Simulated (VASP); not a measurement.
An input for the unnamed code (written as the equivalent of a VASP run, and not itself run):

Unnamed-code input:
```yaml
crystal:
  lattice:
    - [1.8231376, -3.2524995, 0.0000000]
    - [1.8231376, 3.2524995, 0.0000000]
    - [0.0000000, 0.0000000, 5.4965677]
  atoms:
    - { symbol: Mn, position: [0.0000000, 0.0000000, 0.5000000], spin: 2.9 }
    - { symbol: Mn, position: [0.0000000, 0.0000000, 0.0000000], spin: 2.9 }
    - { symbol: As, position: [0.3333330, 0.6666670, 0.2500000], spin: -0.1 }
    - { symbol: As, position: [0.6666670, 0.3333330, 0.7500000], spin: -0.1 }
kpoints:
  mp_grid: { grid: [10, 10, 6] }
hamiltonian:
  xc: pbe
  pseudopotentials: { kind: paw }
magnetization: { spin_polarized: true }
scf:
  occupations: { method: methfessel_paxton, width: 0.1 }
  max_iter: 100
output: { forces: true, stress: true, eigenvalues: true }
```

### Question
Write the VASP files for the same calculation (PBE).

### Answer
Several could match; the one computed here: 
### INCAR
```
ALGO = Normal
EDIFF = 1E-7
ENCUT = 480
GGA = PE
ISIF = 2
ISMEAR = 1
ISPIN = 2
LASPH = .TRUE.
LCHARG = .FALSE.
LMAXMIX = 4
LORBIT = 10
LREAL = .FALSE.
LWAVE = .FALSE.
MAGMOM = 2.9 2.9 -0.1 -0.1
NELM = 100
PREC = Accurate
SIGMA = 0.1
SYSTEM = MnAs
```

File KPOINTS:
```
Automatic
0
gamma
 10 10 6
```

POSCAR:
```
MnAs
1
    1.8231376028    -3.2524994797     0.0000000000
    1.8231376028     3.2524994797     0.0000000000
    0.0000000000     0.0000000000     5.4965676819
Mn As
2 2
Direct
  0.0000000000   0.0000000000   0.5000000000
  0.0000000000   0.0000000000   0.0000000000
  0.3333330000   0.6666670000   0.2500000000
  0.6666670000   0.3333330000   0.7500000000
```

POTCAR, in this order: Mn_pv As (PBE.64 set). Program: vasp_std.

The two are equivalent in intent, not identical: each code has its own PAW files, so the cut-off isn't converted (ENCUT is set for VASP's; basis.ecutwfc is left out, and the unnamed code then takes the one that its files recommend); the unnamed code stops its SCF on the density residual and VASP on the energy change (EDIFF).

The compound is MnAs in the NiAs type structure. This cell was strained or had an atom moved on purpose.
